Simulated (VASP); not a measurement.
A VASP calculation is set up with these files.

**POSCAR**
```
SrO
1
    0.0000000000     2.5800000000     2.5800000000
    2.5800000000     0.0000000000     2.5800000000
    2.5800000000     2.5800000000     0.0000000000
Sr O
1 1
Direct
 -0.0135658915   0.0135658915   0.0329457364
  0.5000000000   0.5000000000   0.5000000000
```

### INCAR
```
SYSTEM = SrO
PREC = Accurate
ENCUT = 520
EDIFF = 1E-3
NELM = 100
ALGO = Normal
LREAL = .FALSE.
LASPH = .TRUE.
ISMEAR = 0
SIGMA = 0.05
GGA = PE
LMAXMIX = 4
LWAVE = .FALSE.
LCHARG = .FALSE.
ISIF = 3
IBRION = 2
NSW = 40
EDIFFG = -0.001
```

### KPOINTS
```
Automatic mesh
0
Gamma
7 7 7
0 0 0
```

POTCAR, in this order: Sr_sv O (PBE.64 set). Program: vasp_std.

Problem. What happens when VASP runs on this input?

Solution. There is a fault: EDIFF is too loose for the force threshold. The run did not converge; its last values are not results. Against the sound run, the energy per atom (σ→0) stays essentially unchanged; the pressure rises by 0.10 GPa; the band gap decreases by 0.04 eV.

standard output:
```
...
  31 F= -.12054348E+02 E0= -.12054348E+02  d E =-.169932E-02
 ZBRENT: interpolating
 bond charge predicted
       N       E                     dE             d eps       ncg     rms          rms(c)
DAV:   1    -0.120543351801E+02    0.27597E-03   -0.27559E-04  2036   0.158E-01    0.116E-01
DAV:   2    -0.120543356962E+02   -0.51611E-06   -0.94191E-05  1540   0.838E-02
  32 F= -.12054336E+02 E0= -.12054336E+02  d E =-.168672E-02
 ZBRENT: accuracy reached
 bond charge predicted
       N       E                     dE             d eps       ncg     rms          rms(c)
DAV:   1    -0.120543669385E+02   -0.31758E-04   -0.32944E-04  2252   0.156E-01    0.528E-02
DAV:   2    -0.120543694379E+02   -0.24994E-05   -0.20641E-05  1280   0.360E-02
  33 F= -.12054369E+02 E0= -.12054369E+02  d E =-.337417E-04
 ZBRENT: can't locate minimum, use default step
 trial-energy change:   -0.000034  1 .order   -0.000012   -0.000009   -0.000014
 bond charge predicted
       N       E                     dE             d eps       ncg     rms          rms(c)
DAV:   1    -0.120544270803E+02   -0.60142E-04   -0.18685E-03  2648   0.400E-01    0.429E-02
DAV:   2    -0.120544032251E+02    0.23855E-04   -0.38155E-05  1428   0.592E-02
  34 F= -.12054403E+02 E0= -.12054403E+02  d E =-.675289E-04
 ZBRENT: increasing intervall
 bond charge predicted
       N       E                     dE             d eps       ncg     rms          rms(c)
DAV:   1    -0.120545713884E+02   -0.14431E-03   -0.73906E-03  2592   0.798E-01    0.908E-02
DAV:   2    -0.120544611745E+02    0.11021E-03   -0.12232E-04  2084   0.107E-01
  35 F= -.12054461E+02 E0= -.12054461E+02  d E =-.125478E-03
 ZBRENT: increasing intervall
 bond charge predicted
       N       E                     dE             d eps       ncg     rms          rms(c)
DAV:   1    -0.120549739329E+02   -0.40254E-03   -0.29332E-02  2584   0.159E+00    0.182E-01
DAV:   2    -0.120545439640E+02    0.42997E-03   -0.53386E-04  3124   0.212E-01
  36 F= -.12054544E+02 E0= -.12054544E+02  d E =-.208268E-03
 ZBRENT: increasing intervall
 bond charge predicted
       N       E                     dE             d eps       ncg     rms          rms(c)
DAV:   1    -0.120563836054E+02   -0.14097E-02   -0.11826E-01  2580   0.321E+00    0.379E-01
DAV:   2    -0.120545862953E+02    0.17973E-02   -0.21946E-03  3136   0.435E-01    0.196E-01
DAV:   3    -0.120538280303E+02    0.75827E-03   -0.83058E-04  3116   0.307E-01
  37 F= -.12053828E+02 E0= -.12053828E+02  d E =0.507666E-03
 ZBRENT: extrapolating
 bond charge predicted
       N       E                     dE             d eps       ncg     rms          rms(c)
DAV:   1    -0.120536747647E+02    0.91153E-03   -0.10628E-03  2864   0.311E-01    0.612E-02
DAV:   2    -0.120536564577E+02    0.18307E-04   -0.44301E-05  1604   0.626E-02
  38 F= -.12053656E+02 E0= -.12053656E+02  d E =0.679238E-03
 ZBRENT: bracketing found
 ZBRENT: interpolating
 bond charge predicted
       N       E                     dE             d eps       ncg     rms          rms(c)
DAV:   1    -0.120537285912E+02   -0.53826E-04   -0.87229E-04  2436   0.277E-01    0.218E-02
DAV:   2    -0.120537260985E+02    0.24927E-05   -0.14983E-05  1284   0.358E-02
  39 F= -.12053726E+02 E0= -.12053726E+02  d E =0.609598E-03
 ZBRENT: accuracy reached
 bond charge predicted
       N       E                     dE             d eps       ncg     rms          rms(c)
DAV:   1    -0.120538228550E+02   -0.94264E-04   -0.89922E-04  2632   0.278E-01    0.320E-02
DAV:   2    -0.120538096130E+02    0.13242E-04   -0.13966E-05  1296   0.364E-02
  40 F= -.12053810E+02 E0= -.12053810E+02  d E =-.835145E-04
 ZBRENT: can't locate minimum, use default step
 trial-energy change:   -0.000084  1 .order   -0.000094   -0.000091   -0.000097
```

**OUTCAR**
```
------------------------ aborting loop because EDIFF is reached ----------------------------------------
  FORCE on cell =-STRESS in cart. coord.  units (eV):
  Direction    XX          YY          ZZ          XY          YZ          ZX
  --------------------------------------------------------------------------------------
  Total        0.2103835     -0.0433533     -0.1024530     -0.0024231      0.0000000      0.0000000
  in kB        9.5664118     -1.9713303     -4.6586731     -0.1101814      0.0000000      0.0000000
  external PRESSURE =       0.9788028 kB  Pullay stress =       0.0000000 kB
  volume of cell :       35.23
      direct lattice vectors                 reciprocal lattice vectors
     0.000239086  2.607041621  2.611915426    -0.193274847  0.191805994  0.191430394
     2.587236609  0.000248995  2.611915426     0.193274847 -0.191805994  0.191430394
     2.587475695  2.607290616  0.000000000     0.193237931  0.191770548 -0.191430394
  FREE ENERGIE OF THE ION-ELECTRON SYSTEM (eV)
  ---------------------------------------------------
  free  energy   TOTEN  =       -12.0538096130 eV

  energy  without entropy=      -12.0538096130  energy(sigma->0) =      -12.05380961
```
(Selected blocks of OUTCAR.)

To mend it, set EDIFF = 1E-7.

The mended run (PBE GGA, plane waves, VASP's PBE PAW potentials (set 64)) converges, and its OSZICAR ends with
```
  14 F= -.12054462E+02 E0= -.12054462E+02  d E =-.214735E-05
```

The compound is SrO in the rock salt structure. In the starting cell atoms are displaced from their ideal sites.
